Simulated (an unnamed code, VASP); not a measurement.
**Al31B5N36 (random alloy of the wurtzite AlN-BN line, x = 0.1389) in two plane-wave programs**

Aim: how closely do two programs agree when they are given the same cell, functional and k mesh? Of the first pair: The structure shown is the start of the unnamed-code relaxation below; VASP solves that cell, so the two are compared at the walk's first step.

Calculated with the unnamed code; plane waves, with VASP 6.6.1 beside it; PBE.

## (1) Set-up

The cell holds 72 atoms: 31 Al, 36 N and 5 B. Cell: a = 9.152 Å, b = 9.152 Å, c = 9.820 Å, α = 90.0°, β = 90.0°, γ = 120.0°. It derives from AlN (wurtzite AlN-BN), repeated 3×3×2. Wurtzite AlN-BN: 72 atoms, 5 of 36 Al sites given to B at random, cell and internal coordinates interpolated linearly between the end members (Vegard's rule); (so at first; earlier steps may have moved the atoms), displaced by a Gaussian of 0.02 A. Lattice constants are starting values near those of PBE.

Coordinates:

```xyz
72
Lattice="9.1523 0.0000 0.0000 -4.5762 7.9261 0.0000 0.0000 0.0000 9.8204" Properties=species:S:1:pos:R:3 pbc="T T T"
Al   -4.5437    7.9139    9.8098
Al    0.0349    1.7461    2.4615
Al    4.5697    7.9184    4.9329
Al    0.0009    1.7730    7.3433
Al   -1.5073    2.6284    9.8179
Al   -1.5392    4.3954    2.4413
Al    7.6046    2.6467    4.9434
Al   -1.5404    4.4373    7.3663
Al   -3.0484    5.2964    0.0060
Al    6.0864    5.3092    4.9204
Al   -3.0281    7.0758    7.4090
Al    3.0540    0.0175    0.0063
Al    3.0554    1.7766    2.4507
Al    3.0548    0.0024    4.8967
Al    3.0748    1.7651    7.3578
Al    1.5186    2.6429    9.8080
Al    1.5335    4.4153    2.4332
Al    1.5200    2.6427    4.8827
Al   -0.0005    5.2686    0.0254
Al   -0.0246    5.2951    4.9260
Al    0.0161    7.0464    7.3616
Al    6.1121    0.0028    0.0016
Al    6.0953    1.7127    2.4759
Al    1.5227    7.9238    4.9106
Al    6.1066    1.7554    7.3752
Al    4.5771    4.3988    2.4817
Al    4.5507    2.6483    4.9202
Al    4.5874    4.4082    7.3709
Al    3.0889    5.3063    0.0132
Al    3.0670    7.0663    2.4470
Al    3.0442    7.0186    7.3876
N    -0.0215    1.7787    0.5361
N    -0.0050    0.0292    2.9960
N    -0.0220    1.7579    5.4748
N     0.0229    0.0180    7.9575
N    -1.5441    4.3981    0.5928
N     7.6101    2.6286    3.0370
N    -1.5105    4.3996    5.4746
N     7.6142    2.6459    7.9895
N    -3.0578    7.0226    0.5752
N    -3.0322    5.2898    3.0549
N    -3.0567    7.0552    5.4908
N     6.0737    5.2552    7.9373
N     3.0103    1.7552    0.5986
N     3.0468    0.0037    3.0454
N     3.0583    1.7638    5.5149
N     3.0380    0.0085    7.9490
N     1.5394    4.3945    0.6066
N     1.5288    2.6568    3.0182
N     1.5317    4.4203    5.4752
N     1.4931    2.6644    7.9556
N     0.0394    7.0083    0.6069
N     0.0172    5.2805    3.0252
N    -0.0125    7.0558    5.4695
N    -0.0020    5.3015    7.9625
N     6.1139    1.7660    0.5958
N     6.1453    0.0088    3.0352
N     6.0791    1.7510    5.4724
N     6.0980    0.0197    7.9517
N     4.5942    4.4540    0.5771
N     4.5704    2.6556    3.0309
N     4.6020    4.4012    5.4800
N     4.5747    2.6652    7.9548
N     3.0182    7.0575    0.5905
N     3.0673    5.2729    3.0763
N     3.0329    7.0231    5.5314
N     3.0390    5.2594    7.9649
B    -3.0550    7.0572    2.4719
B     1.5324    4.3771    7.3645
B     0.0326    7.0522    2.4311
B     4.6199    2.6041    9.8074
B     3.0241    5.2488    4.8772
```

## (2) the unnamed code: relaxation, PBE

The unnamed code runs on its default PAW (the set named soft_2) files.

The two programs are compared at the cell with which this relaxation starts, whose forces are those of its first step.

Contents of input.yaml:

```yaml
crystal:
  lattice:
    - [9.15231, 0.0, 0.0]
    - [-4.57616, 7.92613, 0.0]
    - [0.0, 0.0, 9.82038]
  atoms:
    - { symbol: Al, position: [0.00278, 0.99846, 0.99892] }
    - { symbol: "N", position: [0.10986, 0.22441, 0.05459] }
    - { symbol: Al, position: [0.11396, 0.2203, 0.25065] }
    - { symbol: "N", position: [0.0013, 0.00369, 0.30508] }
    - { symbol: Al, position: [0.99881, 0.99903, 0.50231] }
    - { symbol: "N", position: [0.10849, 0.22179, 0.55749] }
    - { symbol: Al, position: [0.11194, 0.22369, 0.74776] }
    - { symbol: "N", position: [0.00364, 0.00227, 0.8103] }
    - { symbol: Al, position: [0.00111, 0.33161, 0.99975] }
    - { symbol: "N", position: [0.10873, 0.55488, 0.06036] }
    - { symbol: Al, position: [0.1091, 0.55455, 0.2486] }
    - { symbol: "N", position: [0.99731, 0.33164, 0.30925] }
    - { symbol: Al, position: [0.99785, 0.33392, 0.50338] }
    - { symbol: "N", position: [0.11249, 0.55507, 0.55747] }
    - { symbol: Al, position: [0.11161, 0.55983, 0.7501] }
    - { symbol: "N", position: [0.99885, 0.33382, 0.81356] }
    - { symbol: Al, position: [0.00104, 0.66822, 0.00061] }
    - { symbol: "N", position: [0.1089, 0.88601, 0.05857] }
    - { symbol: B, position: [0.11139, 0.89037, 0.25171] }
    - { symbol: "N", position: [0.00239, 0.66739, 0.31108] }
    - { symbol: Al, position: [0.99993, 0.66983, 0.50104] }
    - { symbol: "N", position: [0.11108, 0.89012, 0.55912] }
    - { symbol: Al, position: [0.1155, 0.89272, 0.75445] }
    - { symbol: "N", position: [0.99513, 0.66302, 0.80825] }
    - { symbol: Al, position: [0.33479, 0.00221, 0.00064] }
    - { symbol: "N", position: [0.43964, 0.22145, 0.06096] }
    - { symbol: Al, position: [0.44591, 0.22415, 0.24955] }
    - { symbol: "N", position: [0.33313, 0.00047, 0.31011] }
    - { symbol: Al, position: [0.33392, 0.0003, 0.49863] }
    - { symbol: "N", position: [0.44542, 0.22253, 0.56158] }
    - { symbol: Al, position: [0.4473, 0.22269, 0.74924] }
    - { symbol: "N", position: [0.33247, 0.00107, 0.80944] }
    - { symbol: Al, position: [0.33264, 0.33344, 0.99874] }
    - { symbol: "N", position: [0.44541, 0.55443, 0.06177] }
    - { symbol: Al, position: [0.44608, 0.55705, 0.24777] }
    - { symbol: "N", position: [0.33464, 0.3352, 0.30734] }
    - { symbol: Al, position: [0.33279, 0.33342, 0.4972] }
    - { symbol: "N", position: [0.4462, 0.55769, 0.55753] }
    - { symbol: B, position: [0.44355, 0.55224, 0.74992] }
    - { symbol: "N", position: [0.33122, 0.33616, 0.81011] }
    - { symbol: Al, position: [0.3323, 0.66471, 0.00259] }
    - { symbol: "N", position: [0.4464, 0.8842, 0.0618] }
    - { symbol: B, position: [0.44843, 0.88974, 0.24756] }
    - { symbol: "N", position: [0.33499, 0.66621, 0.30805] }
    - { symbol: Al, position: [0.33134, 0.66806, 0.50161] }
    - { symbol: "N", position: [0.44374, 0.8902, 0.55695] }
    - { symbol: Al, position: [0.44626, 0.88901, 0.74962] }
    - { symbol: "N", position: [0.33421, 0.66886, 0.81081] }
    - { symbol: Al, position: [0.668, 0.00035, 0.00016] }
    - { symbol: "N", position: [0.77942, 0.22281, 0.06067] }
    - { symbol: Al, position: [0.77403, 0.21608, 0.25212] }
    - { symbol: "N", position: [0.672, 0.00111, 0.30907] }
    - { symbol: Al, position: [0.66622, 0.9997, 0.50004] }
    - { symbol: "N", position: [0.77467, 0.22092, 0.55725] }
    - { symbol: Al, position: [0.77795, 0.22147, 0.75101] }
    - { symbol: "N", position: [0.66753, 0.00249, 0.80971] }
    - { symbol: B, position: [0.66906, 0.32855, 0.99868] }
    - { symbol: "N", position: [0.78294, 0.56194, 0.05877] }
    - { symbol: Al, position: [0.77759, 0.55498, 0.25271] }
    - { symbol: "N", position: [0.6669, 0.33505, 0.30863] }
    - { symbol: Al, position: [0.66428, 0.33412, 0.50102] }
    - { symbol: "N", position: [0.78046, 0.55528, 0.55802] }
    - { symbol: Al, position: [0.77931, 0.55616, 0.75057] }
    - { symbol: "N", position: [0.66797, 0.33626, 0.81003] }
    - { symbol: Al, position: [0.67223, 0.66947, 0.00134] }
    - { symbol: "N", position: [0.77498, 0.89041, 0.06013] }
    - { symbol: Al, position: [0.78087, 0.89152, 0.24918] }
    - { symbol: "N", position: [0.66776, 0.66525, 0.31326] }
    - { symbol: B, position: [0.66153, 0.66222, 0.49664] }
    - { symbol: "N", position: [0.77442, 0.88607, 0.56326] }
    - { symbol: Al, position: [0.77537, 0.8855, 0.75227] }
    - { symbol: "N", position: [0.66382, 0.66355, 0.81106] }
kpoints:
  mp_grid: { grid: [2, 2, 2] }
hamiltonian:
  xc: pbe
scf:
  occupations: { method: fermi_dirac, width: 0.025 }
output:
  forces: true
relax:
  f_tol: 0.04
  max_steps: 150
  cell: {}
```

The run is started by

```sh
$ dft run input.yaml --threads 4 --pin off --max-ram 8192MiB --backend cpu --events-out ev --progress --plain --runs-dir out
```

Numbers of over 12 decimals in the logs are rounded to 6 here.

The program printed:

```text
Engine: dft, aarch64-unknown-linux-gnu
Pseudopotentials: kind: paw
Pseudopotential: Al, paw, valence charge 3, recommended cutoff 420 eV (normal), Al.paw
Pseudopotential: N, paw, valence charge 5, recommended cutoff 420 eV (normal), N.paw
Pseudopotential: B, paw, valence charge 3, recommended cutoff 420 eV (normal), B.paw
Functional definition: PBE
  parameter kappa = 0.804
  parameter beta = 0.066725
  exchange = pbe_x(kappa = kappa, mu = beta*pi^2/3)
  correlation = pbe_c(beta = beta)
Crystal: 72 atoms, lattice volume = 712.394 Å³
Basis set: ecut = 420 eV, 13977 PW (Γ), exchange–correlation on 128×128×144 points (8 copies of the dense FFT grid, shifted against one another)
Bands: 216, of which v1, the nominal top of the filled ones, is band 144 counted from 1 (143 counted from 0)
Symmetry: 1 space group operations
Space group: P1 (ITA 1), of the structure as read, at distance tolerance 8.9e-5 Å
k-points: 8
Non-local potential: Al, projectors of the file, l = 0: 2, l = 1: 2, l = 2: 1
Non-local potential: N, projectors of the file, l = 0: 2, l = 1: 2, l = 2: 1
Non-local potential: B, projectors of the file, l = 0: 2, l = 1: 2, l = 2: 1
PAW form: soft (Blöchl's): semilocal exchange-correlation on the pseudo side does not see the compensation charge
PAW one-centre angular grid: Al, 110 points (default); XC on 64 Gauss nodes
PAW one-centre angular grid: N, 110 points (default); XC on 64 Gauss nodes
PAW one-centre angular grid: B, 110 points (default); XC on 64 Gauss nodes
Initial density: superposition of atomic densities (neutral atoms: chi_scale 0, normalization atom), corrected by the library's trained network
Initial wavefunctions: pseudopotential atomic-orbital guess
Functional: x = pbe(κ = 0.804, μ = 0.219515), c = pbe(β = 0.066725)
SCF iter   1: F=—  HF=-31346.380964 eV  |F-HF|=—  |Δ(HF+E_count)|=         —  Δρ=1.96e-3  dr2=5.68e-2  ethr=1.77e-3  ⟨swp⟩=5.6  Hψ=7553  notcnv=0  defer=317
preconditioner: auto → Resta (q_TF=auto, 2.346 Å⁻¹)  ε∞=4.2  [insulator: Δε(μ)=4.120 eV  Ē_g=13.201 eV  σ=0.025 eV  W_gap=1.00  n_scr=144 (ndim 8)  ℏωp=23.6 eV  f_vac=0.000  D(μ)=0.00/eV (n_scr^D=0)  ε∞_Penn≈4.2]
SCF iter   2: F=—  HF=-31346.372471 eV  |F-HF|=—  |Δ(HF+E_count)|=   8.49e-3  Δρ=1.02e-3  dr2=1.88e-2  ethr=1.97e-5  ⟨swp⟩=1.8  Hψ=2445  notcnv=0  defer=459
SCF iter   3: F=—  HF=-31346.369754 eV  |F-HF|=—  |Δ(HF+E_count)|=   2.72e-3  Δρ=2.35e-4  dr2=7.69e-4  ethr=6.53e-6  ⟨swp⟩=2.4  Hψ=1998  notcnv=0  defer=459
SCF iter   4: F=—  HF=-31346.369554 eV  |F-HF|=—  |Δ(HF+E_count)|=   2.00e-4  Δρ=7.93e-5  dr2=4.97e-5  ethr=2.67e-7  ⟨swp⟩=2.0  Hψ=2037  notcnv=0  defer=459
SCF iter   5: F=—  HF=-31346.367245 eV  |F-HF|=—  |Δ(HF+E_count)|=   2.31e-3  Δρ=2.09e-5  dr2=3.41e-6  ethr=1.72e-8  ⟨swp⟩=2.0  Hψ=2405  notcnv=0  defer=465
SCF iter   6: F=—  HF=-31346.367245 eV  |F-HF|=—  |Δ(HF+E_count)|=   5.69e-8  Δρ=4.61e-6  dr2=2.03e-7  ethr=1.18e-9  ⟨swp⟩=2.0  Hψ=2074  notcnv=0  defer=465
SCF iter   7: F=-31346.367245 eV  HF=-31346.367245 eV  |F-HF|=3.94e-9  |Δ(HF+E_count)|=   9.27e-9  Δρ=1.10e-6  dr2=1.01e-8  ethr=3.47e-11  ⟨swp⟩=3.0  Hψ=4064  notcnv=0
SCF 1 converged in 7 iterations: F = -31346.367245 eV  dr2 = 1.01e-8
  greatest PAW one-centre occupation: 0.793 electrons in one spin orbital (limit 2), on the N atom at site 23 (counted from 0), in its partial waves of l = 0
relax step   1: F+E_penalty+E_count = -31346.36724485 eV  Δ(F+E_penalty+E_count) = +0.000e0 eV  max|allowed force component| = 3.426e0 eV/Å  Δτ_max = 0.0000 Å  P = +5.203 GPa  Ω = 712.394 Å³  (7 SCF iters, dr2 threshold 1.00e-7 eV, accepted)
Crystal: 72 atoms, lattice volume = 709.062 Å³
Basis set: ecut = 420 eV, 13909 PW (Γ), exchange–correlation on 128×128×144 points (8 copies of the dense FFT grid, shifted against one another)
Initial density: handed on by an earlier stage of this run
Initial wavefunctions: those handed on with the density
iter 1 solved again at ethr=1.05e-3 eV; its pass at ethr=3.10e-3 eV (dr2=3.02e0 eV) is discarded
SCF iter   1: F=—  HF=-31353.684455 eV  |F-HF|=—  |Δ(HF+E_count)|=         —  Δρ=1.90e-2  dr2=3.05e0  ethr=1.05e-3  ⟨swp⟩=6.9  Hψ=8312  notcnv=0  defer=2
preconditioner: auto → Resta (q_TF=auto, 2.348 Å⁻¹)  ε∞=4.1  [insulator: Δε(μ)=4.318 eV  Ē_g=13.393 eV  σ=0.025 eV  W_gap=1.00  n_scr=144 (ndim 8)  ℏωp=23.7 eV  f_vac=0.000  D(μ)=0.00/eV (n_scr^D=0)  ε∞_Penn≈4.1]
SCF iter   2: F=—  HF=-31352.940895 eV  |F-HF|=—  |Δ(HF+E_count)|=   7.44e-1  Δρ=7.55e-3  dr2=3.94e-1  ethr=1.05e-3  ⟨swp⟩=3.2  Hψ=2977  notcnv=0  defer=464
SCF iter   3: F=—  HF=-31352.854586 eV  |F-HF|=—  |Δ(HF+E_count)|=   8.63e-2  Δρ=2.38e-3  dr2=3.17e-2  ethr=1.37e-4  ⟨swp⟩=2.0  Hψ=2153  notcnv=0  defer=527
SCF iter   4: F=—  HF=-31352.850799 eV  |F-HF|=—  |Δ(HF+E_count)|=   3.79e-3  Δρ=7.69e-4  dr2=4.67e-3  ethr=1.10e-5  ⟨swp⟩=2.0  Hψ=2203  notcnv=0  defer=527
[...]
atom  32  N     -0.00001686     0.00007054    -0.00074158
  atom  33  Al    -0.00058499     0.00025944     0.00208442
  atom  34  N      0.00033761     0.00025485    -0.00100945
  atom  35  Al    -0.00031881    -0.00164274    -0.00271929
  atom  36  N      0.00054730    -0.00082902     0.00238963
  atom  37  Al    -0.00030133    -0.00020372    -0.00006780
  atom  38  N      0.00107019    -0.00003206     0.00022282
  atom  39  B     -0.00163723     0.00080687     0.00069679
  atom  40  N     -0.00030488     0.00034860    -0.00200569
  atom  41  Al     0.00051127    -0.00052211     0.00111468
  atom  42  N     -0.00019127     0.00086442    -0.00266973
  atom  43  B     -0.00770148    -0.00131202    -0.00032635
  atom  44  N      0.00025676    -0.00017809     0.00158671
  atom  45  Al     0.00009086     0.00018912    -0.00074163
  atom  46  N     -0.00036403    -0.00013332    -0.00036885
  atom  47  Al    -0.00057398     0.00127219     0.00054144
  atom  48  N      0.00035104    -0.00053827    -0.00067941
  atom  49  Al     0.00105562    -0.00079621     0.00021328
  atom  50  N      0.00120477     0.00007573    -0.00036912
  atom  51  Al     0.00030425     0.00065012    -0.00126210
  atom  52  N      0.00246130     0.00057405     0.00213068
  atom  53  Al    -0.00087831     0.00116723    -0.00282263
  atom  54  N     -0.00021050     0.00010448     0.00102644
  atom  55  Al    -0.00021532    -0.00027858     0.00166750
[...]
atom  65  Al    -0.00072388     0.00070011     0.00237029
  atom  66  N     -0.00026874     0.00069577     0.00080859
  atom  67  Al     0.00101671     0.00073385    -0.00181501
  atom  68  N     -0.00057757     0.00000746     0.00180242
  atom  69  B      0.00165776     0.00029927    -0.00011759
  atom  70  N      0.00042524    -0.00072808    -0.00040191
  atom  71  Al     0.00106015     0.00085203     0.00245820
  atom  72  N     -0.00037385    -0.00041065    -0.00109319
  max |Σ_I F_I| component: 1.81e-4 eV/Å
--- Stress (GPa, compression-positive) ---
        0.003048       0.001733       0.000796
        0.001731       0.007584      -0.000317
        0.000793      -0.000313       0.007033
  P = ⅓ Tr σ = 0.0059 GPa (0.059 kbar)
--- Relaxed structure (6 steps of the walk, 6 accepted, 2 SCFs on fresh bases) ---
  F+E_penalty+E_count = -31354.98350113 eV   max|allowed force component| = 7.701e-3 eV/Å   (the final SCF, on the basis selected at the relaxed cell)
  cell:  # Å, volume = 715.0172 Å³
    - [9.170274, 0.00296834, 0.00374511]
    - [-4.582571, 7.943076, 0.012259]
    - [0.00401849, 0.017509, 9.814447]
  atoms:
    - { symbol: Al, position: [-3.0153418690336735e-5, 0.996803, 1.005558] }
    - { symbol: N, position: [0.115204, 0.223705, 0.055825] }
    - { symbol: Al, position: [0.115310, 0.219428, 0.249116] }
    - { symbol: N, position: [0.014496, -0.012373, 0.300831] }
    - { symbol: Al, position: [1.000454, 0.993518, 0.495134] }
    - { symbol: N, position: [0.109661, 0.219688, 0.556756] }
    - { symbol: Al, position: [0.114638, 0.225782, 0.749717] }
    - { symbol: N, position: [-0.00209087, -0.00270926, 0.810864] }
    - { symbol: Al, position: [-0.00319301, 0.334776, 0.999826] }
    - { symbol: N, position: [0.114653, 0.557098, 0.057420] }
    - { symbol: Al, position: [0.118102, 0.567546, 0.248952] }
    - { symbol: N, position: [0.997849, 0.332224, 0.304184] }
    - { symbol: Al, position: [0.998113, 0.332293, 0.498052] }
    - { symbol: N, position: [0.111599, 0.557722, 0.553537] }
    - { symbol: Al, position: [0.116246, 0.555685, 0.748149] }
    - { symbol: N, position: [1.000485, 0.333727, 0.808530] }
    - { symbol: Al, position: [-0.00433341, 0.662263, 0.00396926] }
    - { symbol: N, position: [0.109994, 0.886051, 0.078982] }
    - { symbol: B, position: [0.111068, 0.883380, 0.242385] }
    - { symbol: N, position: [0.00979667, 0.691229, 0.298980] }
    - { symbol: Al, position: [0.997855, 0.673150, 0.495059] }
    - { symbol: N, position: [0.114963, 0.890413, 0.560811] }
    - { symbol: Al, position: [0.113085, 0.888966, 0.750799] }
    - { symbol: N, position: [0.998707, 0.665679, 0.810257] }
    - { symbol: Al, position: [0.337029, 0.000682699, 0.013808] }
    - { symbol: N, position: [0.469466, 0.236785, 0.050615] }
    - { symbol: Al, position: [0.446124, 0.220858, 0.245726] }
    - { symbol: N, position: [0.323324, -0.019669, 0.292416] }
    - { symbol: Al, position: [0.332570, -0.00251551, 0.490466] }
    - { symbol: N, position: [0.444320, 0.218252, 0.563095] }
    - { symbol: Al, position: [0.447118, 0.224549, 0.757156] }
    - { symbol: N, position: [0.332656, -0.00326674, 0.819795] }
    - { symbol: Al, position: [0.342785, 0.341584, 0.994538] }
    - { symbol: N, position: [0.446419, 0.556152, 0.067280] }
    - { symbol: Al, position: [0.447966, 0.562447, 0.257147] }
    - { symbol: N, position: [0.336337, 0.335653, 0.313326] }
    - { symbol: Al, position: [0.341109, 0.339662, 0.507559] }
    - { symbol: N, position: [0.469320, 0.569939, 0.570487] }
    - { symbol: B, position: [0.453558, 0.561129, 0.744521] }
    - { symbol: N, position: [0.348171, 0.360836, 0.798328] }
    - { symbol: Al, position: [0.338443, 0.665824, -0.000176185] }
    - { symbol: N, position: [0.442908, 0.884209, 0.079731] }
    - { symbol: B, position: [0.437574, 0.882744, 0.243804] }
    - { symbol: N, position: [0.346712, 0.692957, 0.305751] }
    - { symbol: Al, position: [0.342779, 0.672948, 0.501551] }
    - { symbol: N, position: [0.443834, 0.891966, 0.561904] }
    - { symbol: Al, position: [0.445313, 0.886062, 0.751133] }
    - { symbol: N, position: [0.348173, 0.654919, 0.801651] }
    - { symbol: Al, position: [0.663186, 0.000633012, 0.00721342] }
[...]
- { symbol: Al, position: [0.769342, 0.221956, 0.244540] }
[...]
- { symbol: Al, position: [0.660694, 0.995558, 0.495118] }
[...]
- { symbol: Al, position: [0.775615, 0.222073, 0.756679] }
[...]
- { symbol: B, position: [0.666094, 0.334256, 0.996556] }
    - { symbol: N, position: [0.763478, 0.532110, 0.053766] }
    - { symbol: Al, position: [0.775753, 0.558120, 0.250885] }
    - { symbol: N, position: [0.666703, 0.335825, 0.312462] }
    - { symbol: Al, position: [0.665292, 0.338003, 0.501484] }
    - { symbol: N, position: [0.766932, 0.569053, 0.555331] }
    - { symbol: Al, position: [0.770277, 0.555022, 0.751568] }
    - { symbol: N, position: [0.667640, 0.335357, 0.829047] }
    - { symbol: Al, position: [0.660871, 0.659243, -0.00349838] }
    - { symbol: N, position: [0.775126, 0.882959, 0.063508] }
    - { symbol: Al, position: [0.774708, 0.883288, 0.257099] }
    - { symbol: N, position: [0.664498, 0.664762, 0.335031] }
    - { symbol: B, position: [0.667128, 0.667053, 0.502623] }
    - { symbol: N, position: [0.766790, 0.867154, 0.548763] }
    - { symbol: Al, position: [0.770605, 0.881405, 0.745620] }
    - { symbol: N, position: [0.641103, 0.654552, 0.804289] }
```

The job ended after 3.5 min (4 threads of Arm Neoverse V1, shared host; peak memory 3.5 GiB).

Reading the cycles: dr2 is the Hartree energy of the density residual (eV), the measure of convergence; HF is the Harris–Foulkes estimate of the energy, which meets the free energy F at convergence.

(Continued in part 2 of 2.)

[Lines on the potential files, build, host, timing and source positions are cut from VASP's logs without a mark.]

[Logs are printed without paths, hosts, clocks, repeated set-up lines and the standing remarks that a program may print on its own settings, such as how far it seeks lower states.]

[Hosts, paths, dates, database ids (printed as entryN), source tags and the programs' standing remarks are cut or masked in the printed files.]

[VASP runs that did not converge can be left out without a line of their own.]
